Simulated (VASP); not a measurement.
A convergence study with VASP on KF (rock salt): one setting is varied, all else stays as given below, so the limit is that of these other settings. The cell's lengths are 1 % over those of the tabulated start and one atom is moved, so it is off equilibrium.

```
KF
1.0
    0.00000     2.70175     2.70175
    2.70175     0.00000     2.70175
    2.70175     2.70175     0.00000
K F
1 1
Direct
  0.00000   0.00000   0.00000
  0.48879   0.51122   0.51121
```

These are PBE GGA, VASP's PBE PAW potentials (set 64) (plane waves; VASP) values and carry that method's errors. The tightest run used: 1000 eV cut-off, 9×9×9 Γ-centred mesh, Gaussian smearing of 0.050 eV, potentials K_sv F.

Gaps are read on the run's mesh, which can miss a band edge.

```json
[
 {"setting": "ENCUT = 250", "E (eV/atom)": "-4.2720", "pressure (GPa)": "-70.60", "gap on the mesh (eV)": "6.207", "plane waves": "365"},
 {"setting": "ENCUT = 300", "E (eV/atom)": "-4.2358", "pressure (GPa)": "-32.21", "gap on the mesh (eV)": "6.110", "plane waves": "483"},
 {"setting": "ENCUT = 350", "E (eV/atom)": "-4.1691", "pressure (GPa)": "-13.01", "gap on the mesh (eV)": "6.044", "plane waves": "598"},
 {"setting": "ENCUT = 400", "E (eV/atom)": "-4.1559", "pressure (GPa)": "-4.25", "gap on the mesh (eV)": "6.021", "plane waves": "725"},
 {"setting": "ENCUT = 450", "E (eV/atom)": "-4.1499", "pressure (GPa)": "-0.78", "gap on the mesh (eV)": "6.001", "plane waves": "881"}
]
```

These are the cheaper rows. Estimate the results at ENCUT = 1000, and how far the last row shown lies from them.

```tsv
quantity	tightest run	last row shown is off by
E (eV/atom)	-4.1505	0.0006
pressure (GPa)	0.50	-1.28
gap on the mesh (eV)	6.000	0.001
```

Left out are rungs that failed or repeat a setting and relaxations that didn't move; long series are thinned to 24 rows.

The compound is KF in the rock salt structure. The cell was not relaxed at this level, it is distorted from the ideal structure.
